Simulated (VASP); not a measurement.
OSZICAR of a VASP run on Mg2Ge (antifluorite):

File OSZICAR:
```
       N       E                     dE             d eps       ncg     rms          rms(c)
DAV:   1     0.880879163587E+02    0.88088E+02   -0.92335E+03   789   0.234E+03
DAV:   2     0.789423011692E+01   -0.80194E+02   -0.77439E+02   789   0.432E+02
DAV:   3    -0.276335091469E+01   -0.10658E+02   -0.10576E+02   974   0.102E+02
DAV:   4    -0.306825239467E+01   -0.30490E+00   -0.30483E+00   844   0.189E+01
DAV:   5    -0.307527410604E+01   -0.70217E-02   -0.70215E-02   950   0.307E+00    0.341E+00
DAV:   6    -0.263245444117E+01    0.44282E+00   -0.66446E-01   914   0.461E+00    0.176E+00
DAV:   7    -0.255632972870E+01    0.76125E-01   -0.31381E-01   914   0.396E+00    0.556E-01
DAV:   8    -0.255961596972E+01   -0.32862E-02   -0.17947E-02   914   0.241E+00    0.132E-01
DAV:   9    -0.255953441956E+01    0.81550E-04   -0.14820E-03   969   0.771E-01    0.238E-02
DAV:  10    -0.255955435517E+01   -0.19936E-04   -0.54596E-05   834   0.638E-02    0.102E-02
DAV:  11    -0.255956063881E+01   -0.62836E-05   -0.97620E-06   839   0.209E-02    0.203E-03
DAV:  12    -0.255956079976E+01   -0.16095E-06   -0.62728E-07   627   0.491E-03
   1 F= -.25595608E+01 E0= -.25596371E+01  d E =-.255956E+01
       N       E                     dE             d eps       ncg     rms          rms(c)
DAV:   1    -0.258744877111E+01   -0.27888E-01   -0.36717E-01   934   0.117E+01    0.904E-01
DAV:   2    -0.256722942171E+01    0.20219E-01   -0.34414E-02   899   0.329E+00    0.457E-01
DAV:   3    -0.256183118625E+01    0.53982E-02   -0.72708E-03   909   0.134E+00    0.136E-01
DAV:   4    -0.256123294985E+01    0.59824E-03   -0.53652E-04   899   0.385E-01    0.483E-02
DAV:   5    -0.256121599658E+01    0.16953E-04   -0.16030E-05   894   0.423E-02    0.172E-02
DAV:   6    -0.256121563538E+01    0.36120E-06   -0.24659E-06   659   0.302E-02
   2 F= -.25612156E+01 E0= -.25612911E+01  d E =-.165484E-02
```

Question: Which electronic solver shows in the log?

Answer: It is blocked Davidson (ALGO = Normal, or the opening steps of other solvers). The INCAR had ALGO = Normal.

Question: Can the final energy be trusted as converged?

Answer: Self-consistency was reached. It stopped with EDIFF = 1E-6, NELM = 100, NSW = 60 and EDIFFG = -0.02 after 2 ionic steps (vdW-DF-cx, plane waves, VASP's PBE PAW potentials (set 64)).

The compound is Mg2Ge in the antifluorite structure. This run relaxes it. Symmetry was kept, so distortions that lower it aren't found. The start is the result of an earlier pass.
